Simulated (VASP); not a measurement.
Input:

```
CELL_PARAMETERS angstrom
      0.00000     3.20223     3.20223
      3.20223     0.00000     3.20223
      3.20223     3.20223     0.00000
ATOMIC_POSITIONS crystal
  Sn 0.00000 0.00000 0.00000
  Te 0.52342 0.47658 0.52342
```

The numbers are results of PBE GGA, VASP's PBE PAW potentials (set 64) (plane waves; VASP), not measurements. Numerical set-up: 480 eV cut-off, 8×8×8 Γ-centred mesh, Gaussian smearing of 0.050 eV, potentials Sn_d Te.

Unless said otherwise, spin-orbit coupling is left out, though it shifts the bands of the heavy elements here.

Q: Estimate the energy per atom (σ→0), band gap (on the k-mesh) with the smallest direct gap where there is one.

A: 
```yaml
band gap (on the k-mesh): 0.38 eV
smallest direct gap (on the k-mesh): 0.38 eV
energy per atom (σ→0): -3.783 eV/atom
```

The absolute energy has meaning only against runs of the same code, potentials and settings.

The compound is SnTe in the rock salt structure, which distorts at low temperature. This cell was strained or had an atom moved on purpose.
